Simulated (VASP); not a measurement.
A cell of BAs (zinc blende) near equilibrium:

```xyz
2
Lattice="0.0000 2.4082 2.4082 2.4082 0.0000 2.4082 2.4082 2.4082 0.0000" Properties=species:S:1:pos:R:3 pbc="T T T"
B      0.0000     0.0000     0.0000
As     1.2041     1.2041     1.2041
```

Calculation: PBE GGA, VASP's PBE PAW potentials (set 64) (plane waves; VASP 6.6.1).

```json
[
 {"run": "as it is", "ΔE (meV/atom)": "0.0", "σxx": "0.00", "σyy": "0.00", "σzz": "0.00", "largest shear component, with its sign (GPa)": "0.00", "gap (eV)": "1.20"},
 {"run": "after one change", "ΔE (meV/atom)": "4.8", "σxx": "1.43", "σyy": "5.45", "σzz": "1.43", "largest shear component, with its sign (GPa)": "0.00", "gap (eV)": "0.88"}
]
```
Stress is in GPa, positive when the cell is compressed; gaps are those on the k-mesh, and 0.00 means metallic.

### Question
Which change was made?
(A) shear strain γ_xz = +1.5 %
(B) isotropic strain of -1.5 %
(C) isotropic strain of +2.0 %
(D) uniaxial strain of -2.0 % along y

### Answer
D, uniaxial strain of -2.0 % along y

The compound is BAs in the zinc blende structure.
